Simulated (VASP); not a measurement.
Here is the system:

```yaml
crystal:
  lattice:
    - [0.00000, 2.15482, 2.15482]
    - [2.15482, 0.00000, 2.15482]
    - [2.15482, 2.15482, 0.00000]
  atoms:
    - { symbol: Be, position: [0.25000, 0.25000, 0.25000] }
    - { symbol: Be, position: [0.75000, 0.75000, 0.75000] }
    - { symbol: C, position: [0.00000, 0.00000, 0.00000] }
```

Calculation: MS2 meta-GGA, VASP's PBE PAW potentials (set 64) (plane waves; VASP). Settings: 520 eV cut-off, 8×8×8 Γ-centred mesh, Gaussian smearing of 0.050 eV, potentials Be C.

Estimate the energy per atom (σ→0), band gap (on the k-mesh) with the smallest direct gap where there is one.

```yaml
band gap (on the k-mesh): 1.43 eV
smallest direct gap (on the k-mesh): 4.70 eV
energy per atom (σ→0): -7.243 eV/atom
```

The absolute energy has meaning only against runs of the same code, potentials and settings.

The compound is Be2C in the antifluorite structure. It was relaxed first. The start is the result of an earlier pass.
